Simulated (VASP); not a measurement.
These are PBE GGA, VASP's PBE PAW potentials (set 64) (plane waves; VASP 6.6.1) values and carry that method's errors.

The input files of a VASP run:

POSCAR:
```
Mo16O
1
    6.3028336435     0.0000000000     0.0000000000
    3.1514168217     4.4567766887     0.0000000000
    0.0000000000     0.0000000000    20.6914615183
Mo O
16 1
Direct
 -0.2500000000   0.5000000000   0.3384560000
  0.2500000000   0.5000000000   0.3384560000
 -0.2500000000   1.0000000000   0.3384560000
  0.2500000000   1.0000000000   0.3384560000
  0.0000000000   0.0000000000   0.4461520000
  0.5000000000   0.0000000000   0.4461520000
  0.0000000000   0.5000000000   0.4461520000
  0.5000000000   0.5000000000   0.4461520000
 -0.2500000000   0.5000000000   0.5538480000
  0.2500000000   0.5000000000   0.5538480000
 -0.2500000000   1.0000000000   0.5538480000
  0.2500000000   1.0000000000   0.5538480000
  0.0000000000   0.0000000000   0.6615440000
  0.5000000000   0.0000000000   0.6615440000
  0.0000000000   0.5000000000   0.6615440000
  0.5000000000   0.5000000000   0.6615440000
  0.0000000000   0.2500000000   0.7413230000
```

INCAR:
```
EDIFFG=-0.03   ! ionic stop
SYSTEM=Mo16O
ALGO=Normal
ENCUT=400
LWAVE=.TRUE.
IBRION=2   ! conjugate gradients
LREAL=.FALSE.   ! projection in real space or not
LDIPOL=.TRUE.
NELMIN=4
LASPH=.TRUE.
SIGMA=0.1   ! width (eV)
GGA=PE   ! PBE
ISMEAR=1   ! Methfessel-Paxton
DIPOL=0.5 0.5 0.5
PREC=Normal
LCHARG=.FALSE.
EDIFF=1E-5   ! SCF stop (eV)
ISIF=2   ! forces and stress, cell fixed
IDIPOL=3
NELM=100
LMAXMIX=4
NSW=50
```

**KPOINTS**
```
kpoints
0
Gamma
 5 6 1
0 0 0
```

POTCAR, in this order: Mo O (PBE.64 set). Program: vasp_std.

Question: What will the output report for the number of irreducible k-points (NKPTS), largest plane-wave count, number of space-group operations, FFT grid (NGX, NGY, NGZ)?

Answer: 
- number of irreducible k-points (NKPTS) = 16
- largest plane-wave count = 10604
- number of space-group operations = 2
- FFT grid (NGX, NGY, NGZ) = 32 × 28 × 108

The cell is a thin slab with vacuum, built from Mo (bcc): (110) face, O adsorbed.
